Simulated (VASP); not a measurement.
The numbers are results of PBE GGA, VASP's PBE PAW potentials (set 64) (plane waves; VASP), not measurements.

Input for VASP

**INCAR**
```
SYSTEM = LiMg31O31
PREC = Normal
ENCUT = 400
EDIFF = 1E-5
NELM = 100
ALGO = Fast
LREAL = Auto
LASPH = .TRUE.
ISMEAR = 0
SIGMA = 0.05
GGA = PE
LWAVE = .TRUE.
LCHARG = .FALSE.
NELMIN = 4
ISYM = 0
NELECT = 250.0
ISPIN = 2
NUPDOWN = 2
MAGMOM = 63*0.0317
LORBIT = 10
IBRION = 2
ISIF = 2
NSW = 70
EDIFFG = -0.03
```

**POSCAR**
```
LiMg31O31
1
    8.4869590160     0.0000000000     0.0000000000
    0.0000000000     8.4869590160    -0.0000000000
   -0.0000000000    -0.0000000000     8.4869590160
Mg O Li
31 31 1
Direct
  0.5000000000   0.0000000000   0.0000000000
  0.7500000000   0.2500000000   0.0000000000
  0.7500000000   0.0000000000   0.2500000000
  0.0000000000   0.0000000000   0.0000000000
  0.2500000000   0.2500000000   0.0000000000
  0.4966980000   0.4986690000   0.0051830000
  0.7500000000   0.7500000000   0.0000000000
  0.2500000000   0.0000000000   0.2500000000
  0.5042820000   0.2510240000   0.2474290000
  0.7464530000   0.5001670000   0.2450980000
  0.5000000000   0.0000000000   0.5000000000
  0.7500000000   0.2500000000   0.5000000000
  0.7500000000   0.0000000000   0.7500000000
  0.0000000000   0.5000000000   0.0000000000
  0.2500000000   0.7500000000   0.0000000000
  0.0000000000   0.2500000000   0.2500000000
  0.2529070000   0.5019040000   0.2549170000
  0.4963940000   0.7463430000   0.2526800000
  0.0000000000   0.0000000000   0.5000000000
  0.2500000000   0.2500000000   0.5000000000
  0.7500000000   0.7500000000   0.5000000000
  0.2500000000   0.0000000000   0.7500000000
  0.5000000000   0.2500000000   0.7500000000
  0.7500000000   0.5000000000   0.7500000000
  0.0000000000   0.7500000000   0.2500000000
  0.0000000000   0.5000000000   0.5000000000
  0.2500000000   0.7500000000   0.5000000000
  0.0000000000   0.2500000000   0.7500000000
  0.2500000000   0.5000000000   0.7500000000
  0.5000000000   0.7500000000   0.7500000000
  0.0000000000   0.7500000000   0.7500000000
  0.7501290000   0.2546670000   0.2547070000
  0.0000000000   0.5000000000   0.2500000000
  0.0000000000   0.2500000000   0.5000000000
  0.2522940000   0.2492930000   0.2459250000
  0.7556530000   0.7520470000   0.2547840000
  0.0000000000   0.0000000000   0.2500000000
  0.4972590000   0.2475270000   0.4994970000
  0.7473630000   0.4994610000   0.4965010000
  0.0000000000   0.7500000000   0.5000000000
  0.7500000000   0.2500000000   0.7500000000
  0.0000000000   0.5000000000   0.7500000000
  0.0000000000   0.2500000000   0.0000000000
  0.2458650000   0.7452510000   0.2455970000
  0.5000000000   0.0000000000   0.2500000000
  0.2526880000   0.4997650000   0.5040630000
  0.5015870000   0.7484080000   0.5006280000
  0.7500000000   0.0000000000   0.5000000000
  0.2500000000   0.2500000000   0.7500000000
  0.5000000000   0.5000000000   0.7500000000
  0.7500000000   0.7500000000   0.7500000000
  0.0000000000   0.0000000000   0.7500000000
  0.5004840000   0.2540080000  -0.0039190000
  0.7481080000   0.4948300000   0.0043240000
  0.0000000000   0.7500000000   0.0000000000
  0.2500000000   0.0000000000   0.5000000000
  0.2500000000   0.7500000000   0.7500000000
  0.5000000000   0.0000000000   0.7500000000
  0.2466260000   0.5039400000   0.0041370000
  0.5004680000   0.7451970000   0.0040010000
  0.7500000000   0.0000000000   0.0000000000
  0.2500000000   0.0000000000   0.0000000000
  0.4957640000   0.4989800000   0.4946450000
```

KPOINTS:
```
K-points
0
gamma
1 1 1
```

POTCAR, in this order: Mg O Li (PBE.64 set). Program: vasp_gam.

Output of the run:

### OSZICAR
```
...
DAV:   2    -0.147554506425E+03   -0.23591E+04   -0.22645E+04   936   0.323E+02
DAV:   3    -0.406166736465E+03   -0.25861E+03   -0.25668E+03   736   0.113E+02
DAV:   4    -0.411152252957E+03   -0.49855E+01   -0.49736E+01   728   0.172E+01
DAV:   5    -0.411206579384E+03   -0.54326E-01   -0.54302E-01   720   0.177E+00    0.399E+01
RMM:   6    -0.360854855106E+03    0.50352E+02   -0.22882E+02   632   0.314E+01    0.120E+01
RMM:   7    -0.361394420066E+03   -0.53956E+00   -0.14574E+01   632   0.715E+00    0.812E+00
RMM:   8    -0.360996791165E+03    0.39763E+00   -0.18407E+00   633   0.433E+00    0.106E+00
RMM:   9    -0.361016611227E+03   -0.19820E-01   -0.28655E-01   633   0.116E+00    0.587E-01
RMM:  10    -0.361021337265E+03   -0.47260E-02   -0.83506E-02   633   0.593E-01    0.286E-01
RMM:  11    -0.361025085078E+03   -0.37478E-02   -0.15884E-02   632   0.266E-01    0.137E-01
RMM:  12    -0.361025333350E+03   -0.24827E-03   -0.27716E-03   632   0.123E-01    0.372E-02
RMM:  13    -0.361025442678E+03   -0.10933E-03   -0.68690E-04   649   0.537E-02    0.268E-02
RMM:  14    -0.361025450359E+03   -0.76806E-05   -0.10299E-04   528   0.205E-02    0.160E-02
RMM:  15    -0.361025454199E+03   -0.38400E-05   -0.84200E-05   565   0.178E-02
   1 F= -.36102545E+03 E0= -.36102545E+03  d E =-.361025E+03  mag=     2.0000
       N       E                     dE             d eps       ncg     rms          rms(c)
DAV:   1    -0.361802072184E+03   -0.77662E+00   -0.13462E+02   652   0.335E+01    0.166E+00
RMM:   2    -0.362010686597E+03   -0.20861E+00   -0.30868E+00   632   0.480E+00    0.965E-01
RMM:   3    -0.361985496647E+03    0.25190E-01   -0.17223E-01   633   0.121E+00    0.730E-01
RMM:   4    -0.361961318563E+03    0.24178E-01   -0.14379E-01   632   0.816E-01    0.292E-01
RMM:   5    -0.361960152829E+03    0.11657E-02   -0.10439E-02   633   0.241E-01    0.152E-01
RMM:   6    -0.361960201340E+03   -0.48511E-04   -0.10167E-02   633   0.196E-01    0.139E-01
RMM:   7    -0.361959906744E+03    0.29460E-03   -0.10526E-03   632   0.748E-02    0.686E-02
RMM:   8    -0.361960066540E+03   -0.15980E-03   -0.26387E-03   632   0.109E-01    0.882E-02
RMM:   9    -0.361959882245E+03    0.18430E-03   -0.36616E-04   619   0.434E-02    0.332E-02
RMM:  10    -0.361959882894E+03   -0.64860E-06   -0.38406E-04   613   0.393E-02    0.186E-02
RMM:  11    -0.361959876955E+03    0.59385E-05   -0.22540E-05   424   0.110E-02
   2 F= -.36195988E+03 E0= -.36195988E+03  d E =-.934423E+00  mag=     2.0000
       N       E                     dE             d eps       ncg     rms          rms(c)
DAV:   1    -0.361967052750E+03   -0.71699E-02   -0.15467E+00   736   0.362E+00    0.176E-01
RMM:   2    -0.361969442783E+03   -0.23900E-02   -0.34305E-02   632   0.505E-01    0.106E-01
RMM:   3    -0.361969114644E+03    0.32814E-03   -0.18891E-03   633   0.126E-01    0.775E-02
RMM:   4    -0.361968831925E+03    0.28272E-03   -0.15042E-03   632   0.835E-02    0.267E-02
RMM:   5    -0.361968817805E+03    0.14120E-04   -0.14242E-04   594   0.269E-02    0.112E-02
RMM:   6    -0.361968820788E+03   -0.29831E-05   -0.52679E-05   503   0.133E-02
   3 F= -.36196882E+03 E0= -.36196882E+03  d E =-.943367E+00  mag=     2.0000
       N       E                     dE             d eps       ncg     rms          rms(c)
DAV:   1    -0.362033447388E+03   -0.64630E-01   -0.13889E+01   688   0.108E+01    0.557E-01
RMM:   2    -0.362059313649E+03   -0.25866E-01   -0.30352E-01   632   0.150E+00    0.257E-01
RMM:   3    -0.362058374423E+03    0.93923E-03   -0.16157E-02   633   0.373E-01    0.186E-01
RMM:   4    -0.362057155045E+03    0.12194E-02   -0.67779E-03   633   0.196E-01    0.529E-02
RMM:   5    -0.362057141778E+03    0.13267E-04   -0.52501E-04   632   0.577E-02    0.260E-02
RMM:   6    -0.362057161019E+03   -0.19241E-04   -0.32325E-04   629   0.354E-02    0.229E-02
RMM:   7    -0.362057152258E+03    0.87608E-05   -0.42964E-05   477   0.146E-02
   4 F= -.36205715E+03 E0= -.36205715E+03  d E =-.883315E-01  mag=     2.0000
       N       E                     dE             d eps       ncg     rms          rms(c)
DAV:   1    -0.362063981298E+03   -0.68203E-02   -0.11625E+01   696   0.987E+00    0.510E-01
RMM:   2    -0.362085201485E+03   -0.21220E-01   -0.25119E-01   632   0.137E+00    0.233E-01
RMM:   3    -0.362084380473E+03    0.82101E-03   -0.13186E-02   633   0.338E-01    0.169E-01
RMM:   4    -0.362083361711E+03    0.10188E-02   -0.56387E-03   633   0.179E-01    0.483E-02
RMM:   5    -0.362083350821E+03    0.10890E-04   -0.42918E-04   634   0.525E-02    0.240E-02
RMM:   6    -0.362083367546E+03   -0.16725E-04   -0.27574E-04   629   0.326E-02    0.216E-02
RMM:   7    -0.362083359422E+03    0.81238E-05   -0.36279E-05   467   0.135E-02
   5 F= -.36208336E+03 E0= -.36208336E+03  d E =-.114539E+00  mag=     2.0000
       N       E                     dE             d eps       ncg     rms          rms(c)
DAV:   1    -0.362092265721E+03   -0.88982E-02   -0.31263E+00   696   0.518E+00    0.262E-01
RMM:   2    -0.362097622051E+03   -0.53563E-02   -0.69513E-02   632   0.722E-01    0.134E-01
RMM:   3    -0.362097221393E+03    0.40066E-03   -0.37290E-03   633   0.179E-01    0.963E-02
RMM:   4    -0.362096855060E+03    0.36633E-03   -0.20023E-03   633   0.102E-01    0.276E-02
RMM:   5    -0.362096845198E+03    0.98626E-05   -0.16062E-04   613   0.308E-02    0.125E-02
RMM:   6    -0.362096849636E+03   -0.44383E-05   -0.67210E-05   523   0.153E-02
   6 F= -.36209685E+03 E0= -.36209685E+03  d E =-.134902E-01  mag=     2.0000
       N       E                     dE             d eps       ncg     rms          rms(c)
DAV:   1    -0.362097116144E+03   -0.27095E-03   -0.16130E-01   784   0.117E+00    0.590E-02
RMM:   2    -0.362097385591E+03   -0.26945E-03   -0.35008E-03   632   0.162E-01    0.297E-02
RMM:   3    -0.362097366051E+03    0.19540E-04   -0.19222E-04   633   0.405E-02    0.215E-02
RMM:   4    -0.362097348479E+03    0.17571E-04   -0.98287E-05   584   0.226E-02    0.627E-03
RMM:   5    -0.362097348409E+03    0.70677E-07   -0.78368E-06   382   0.679E-03
   7 F= -.36209735E+03 E0= -.36209735E+03  d E =-.139890E-01  mag=     2.0000
       N       E                     dE             d eps       ncg     rms          rms(c)
DAV:   1    -0.362100643254E+03   -0.32948E-02   -0.75574E-01   696   0.255E+00    0.131E-01
RMM:   2    -0.362102060040E+03   -0.14168E-02   -0.16582E-02   632   0.355E-01    0.595E-02
RMM:   3    -0.362102011455E+03    0.48585E-04   -0.88004E-04   633   0.878E-02    0.427E-02
RMM:   4    -0.362101947106E+03    0.64349E-04   -0.33642E-04   633   0.441E-02    0.114E-02
RMM:   5    -0.362101946929E+03    0.17665E-06   -0.27358E-05   422   0.133E-02
   8 F= -.36210195E+03 E0= -.36210195E+03  d E =-.459852E-02  mag=     2.0000
       N       E                     dE             d eps       ncg     rms          rms(c)
DAV:   1    -0.362102160356E+03   -0.21325E-03   -0.58394E-01   696   0.224E+00    0.115E-01
RMM:   2    -0.362103274274E+03   -0.11139E-02   -0.12935E-02   632   0.313E-01    0.535E-02
RMM:   3    -0.362103236888E+03    0.37386E-04   -0.68799E-04   633   0.776E-02    0.384E-02
RMM:   4    -0.362103186653E+03    0.50235E-04   -0.26690E-04   633   0.393E-02    0.104E-02
RMM:   5    -0.362103186120E+03    0.53376E-06   -0.22517E-05   412   0.119E-02
   9 F= -.36210319E+03 E0= -.36210319E+03  d E =-.583771E-02  mag=     2.0000
       N       E                     dE             d eps       ncg     rms          rms(c)
DAV:   1    -0.362104185134E+03   -0.99848E-03   -0.30461E-01   688   0.161E+00    0.828E-02
RMM:   2    -0.362104666101E+03   -0.48097E-03   -0.63448E-03   632   0.221E-01    0.379E-02
RMM:   3    -0.362104621475E+03    0.44626E-04   -0.34530E-04   633   0.554E-02    0.264E-02
RMM:   4    -0.362104588161E+03    0.33315E-04   -0.18515E-04   611   0.297E-02    0.756E-03
RMM:   5    -0.362104587818E+03    0.34243E-06   -0.16528E-05   389   0.972E-03
  10 F= -.36210459E+03 E0= -.36210459E+03  d E =-.140170E-02  mag=     2.0000
```

OUTCAR:
```
------------------------ aborting loop because EDIFF is reached ----------------------------------------
  FORCE on cell =-STRESS in cart. coord.  units (eV):
  Direction    XX          YY          ZZ          XY          YZ          ZX
  --------------------------------------------------------------------------------------
  Total        0.0964880      0.0834016     -0.7143540      0.0034669      0.0008851     -0.0061106
  in kB        0.2528877      0.2185892     -1.8722669      0.0090865      0.0023198     -0.0160153
  external PRESSURE =      -0.4669300 kB  Pullay stress =       0.0000000 kB
  volume of cell :      611.30
      direct lattice vectors                 reciprocal lattice vectors
     8.486959016  0.000000000  0.000000000     0.117827834  0.000000000  0.000000000
     0.000000000  8.486959016  0.000000000     0.000000000  0.117827834  0.000000000
     0.000000000  0.000000000  8.486959016     0.000000000  0.000000000  0.117827834
  FREE ENERGIE OF THE ION-ELECTRON SYSTEM (eV)
  ---------------------------------------------------
  free  energy   TOTEN  =      -362.1045878182 eV

  energy  without entropy=     -362.1045878182  energy(sigma->0) =     -362.10458782

 total charge

# of ion       s       p       d       tot
------------------------------------------
    1        0.151   0.173   0.075   0.399
    2        0.152   0.173   0.075   0.400
    3        0.152   0.172   0.074   0.397
    4        0.153   0.172   0.074   0.400
    5        0.152   0.173   0.075   0.400
    6        0.157   0.182   0.076   0.415
    7        0.152   0.173   0.075   0.400
    8        0.152   0.172   0.074   0.397
    9        0.155   0.177   0.074   0.407
   10        0.155   0.177   0.074   0.407
   11        0.155   0.178   0.078   0.411
   12        0.152   0.173   0.075   0.400
   13        0.153   0.171   0.074   0.397
   14        0.151   0.173   0.075   0.399
   15        0.152   0.173   0.075   0.400
   16        0.152   0.172   0.074   0.397
   17        0.155   0.177   0.074   0.407
   18        0.155   0.177   0.074   0.407
   19        0.153   0.173   0.075   0.401
   20        0.152   0.173   0.075   0.399
   21        0.152   0.173   0.075   0.399
   22        0.153   0.171   0.074   0.397
   23        0.151   0.172   0.074   0.396
   24        0.151   0.172   0.074   0.396
   25        0.152   0.172   0.074   0.397
   26        0.155   0.178   0.078   0.411
   27        0.152   0.173   0.075   0.399
   28        0.153   0.171   0.073   0.397
   29        0.151   0.172   0.074   0.396
   30        0.151   0.172   0.074   0.396
   31        0.153   0.171   0.074   0.397
   32        1.573   3.558   0.000   5.131
   33        1.575   3.576   0.000   5.151
   34        1.574   3.556   0.000   5.130
   35        1.573   3.558   0.000   5.131
   36        1.573   3.558   0.000   5.131
   37        1.574   3.560   0.000   5.134
   38        1.571   3.556   0.000   5.128
   39        1.572   3.556   0.000   5.128
   40        1.574   3.556   0.000   5.130
   41        1.574   3.559   0.000   5.134
   42        1.573   3.558   0.000   5.132
   43        1.575   3.557   0.000   5.131
   44        1.573   3.558   0.000   5.131
   45        1.575   3.576   0.000   5.151
   46        1.571   3.556   0.000   5.128
   47        1.572   3.556   0.000   5.128
   48        1.574   3.556   0.000   5.130
   49        1.574   3.559   0.000   5.134
   50        1.574   3.572   0.000   5.146
   51        1.574   3.559   0.000   5.134
   52        1.577   3.559   0.000   5.136
   53        1.573   3.553   0.000   5.126
   54        1.573   3.552   0.000   5.126
   55        1.574   3.557   0.000   5.131
   56        1.574   3.556   0.000   5.130
   57        1.574   3.559   0.000   5.134
   58        1.573   3.558   0.000   5.132
   59        1.573   3.553   0.000   5.126
   60        1.573   3.552   0.000   5.126
   61        1.575   3.557   0.000   5.131
   62        1.575   3.557   0.000   5.131
   63        0.096   0.199   0.000   0.295
--------------------------------------------------
tot         53.617 115.890   2.310 171.817

 magnetization (x)

# of ion       s       p       d       tot
------------------------------------------
    1        0.008   0.000   0.000   0.009
    2        0.009   0.000   0.000   0.009
    3        0.009   0.000   0.000   0.009
    4        0.010   0.000   0.000   0.010
    5        0.009   0.000   0.000   0.009
    6        0.008   0.012   0.004   0.024
    7        0.009   0.000   0.000   0.009
    8        0.009   0.000   0.000   0.009
    9        0.008   0.010   0.004   0.022
   10        0.008   0.010   0.004   0.022
   11        0.006   0.000   0.000   0.007
   12        0.008   0.000   0.000   0.008
   13        0.010   0.000   0.000   0.011
   14        0.008   0.000   0.000   0.009
   15        0.009   0.000   0.000   0.009
   16        0.009   0.000   0.000   0.009
   17        0.008   0.010   0.004   0.022
   18        0.008   0.010   0.004   0.022
...
```
(Selected blocks of OUTCAR.)

CONTCAR:
```
LiMg31O31
   1.00000000000000
     8.4869590160000001    0.0000000000000000    0.0000000000000000
     0.0000000000000000    8.4869590160000001    0.0000000000000000
     0.0000000000000000    0.0000000000000000    8.4869590160000001
  Mg              O               Li
    31    31     1
Direct
     0.4999132268761713    0.9997678550926354    0.9982055177524034
     0.7491158220238275    0.2506347614885561    0.9998524629921292
     0.7507847189635747    0.9998852060017623    0.2508228927189963
     0.9999288592423776    0.9999253395012109    0.9990170080590178
     0.2506534948537962    0.2505397332233026    0.9998586996142282
     0.4999193128728319    0.4998175267332960    0.9899454577896031
     0.7491880036760897    0.7491654634038259    0.9999623746478972
     0.2491054076976574    0.9998771791403037    0.2509802704917717
     0.4998781330988424    0.2402306849546812    0.2530525697987255
     0.7594698116136580    0.4998207377244786    0.2531769733376639
     0.4999555811178581    0.9998879285707426    0.5019516259609830
     0.7465731714777903    0.2531343912695942    0.4999225367725482
     0.7498463073671602    0.9998960666071625    0.7491460862509493
     0.9997465619382201    0.4999117205243463    0.9982292972443865
     0.2506109175549700    0.7491019716389522    0.0000143532133160
     0.9999608803693795    0.2490562737615612    0.2508404522491689
     0.2402430625918137    0.4999428618639726    0.2530056684337955
     0.4998961817057553    0.7594486077261887    0.2532166175533867
     0.9999315926401467    0.9999237774469250    0.5013727010636388
     0.2531837743898669    0.2531594605155966    0.4999666807067547
     0.7465383515289868    0.7465665198388514    0.5000122102307988
     0.2499125653260951    0.9997577599683267    0.7493209667735271
     0.4998606279359663    0.2524562473985646    0.7455972181448991
     0.7470441856803209    0.4998858934645302    0.7454356920091810
     0.9998327176741300    0.7507397665635965    0.2510416383029362
     0.9998847281336858    0.4998992472569870    0.5019397362571942
     0.2531442826288690    0.7466095848370472    0.5000138190601866
     0.9997797634285984    0.2499271540244840    0.7492012642508102
     0.2524810798323277    0.4998139735673919    0.7457607007869849
     0.4997333326308316    0.7471002127089400    0.7456241448081152
     0.9997511312343349    0.7498988911612222    0.7493597672644549
     0.7472748382477422    0.2526051447296476    0.2498595009351008
     0.9998952029528820    0.4999580865256870    0.2484252871955780
     0.9997313831739485    0.2494855062575044    0.4992020311408016
     0.2524338370537332    0.2524325477945826    0.2498504233581381
     0.7472088437790912    0.7472232703903952    0.2499750742409374
     0.9999139971711034    0.9998212438559102    0.2495842075939637
     0.4998931391496435    0.2456769316992020    0.4971013885510162
     0.7542042882310485    0.4997983072455627    0.4971999592479581
     0.9998438360952666    0.7503685100049765    0.4992642226498424
     0.7488747252385636    0.2507500743551629    0.7503887031335291
     0.9998769140657848    0.4999261516766236    0.7514227755308815
     0.9998601753435941    0.2505040999152324    0.0009508384959536
     0.2526129771938723    0.7471754937621570    0.2498742295390678
     0.4999522958180144    0.9998426590344404    0.2485263958126629
     0.2456413519189241    0.4999235374640370    0.4971577951940631
     0.4998275094171301    0.7540351044614246    0.4972533706267961
     0.7502946020548712    0.9998620738876148    0.4991291145795930
     0.2507893747793186    0.2507097311116148    0.7502268186350161
     0.4997420873404600    0.4997759884961349    0.7527325993888916
     0.7489032635048618    0.7490162551135106    0.7504084763487903
     0.9998464250893364    0.9999046969374732    0.7506720757193400
     0.4999124514895045    0.2523337973538411    0.0036639153471015
     0.7472751968453781    0.4998449626868792    0.0036847100579765
     0.9999671191111019    0.7493340956054751    0.0012178270385181
     0.2495610214162242    0.9999214013005236    0.4993133091862633
     0.2506215137866091    0.7489334269469039    0.7503238622786754
     0.4999079397040955    0.9999004643684891    0.7513240437446896
     0.2524241813996343    0.4998568718561120    0.0037949172391140
     0.4998010388106434    0.7474220469289177    0.0035904023216260
     0.7494043712377125    0.9997772476125438    0.0009530046922675
     0.2504659653622716    0.9999370091302404    0.0010760302992000
     0.4991925451117145    0.4996414635121370    0.5162022853361852
```

At this cut-off the stress carries a Pulay error, which pulls relaxed volumes low. The cell is charged, with a uniform compensating background. The supercell is sampled at Γ alone, which is coarse: total energies, pressure and levels can be off, energies of defects by several tenths of an eV.

The cell is a supercell with a defect, built from MgO (rock salt): Li_Mg-vac_O (Li on a Mg site beside an oxygen vacancy), charge -1. NUPDOWN = 2 holds it in a triplet, which is an excited state: the highest filled spin-up level (7.80 eV) lies above the lowest empty spin-down level (6.13 eV). With two electrons left at the vacancy, the ground state is expected to be a singlet, so this energy and geometry are not those of the ground state.
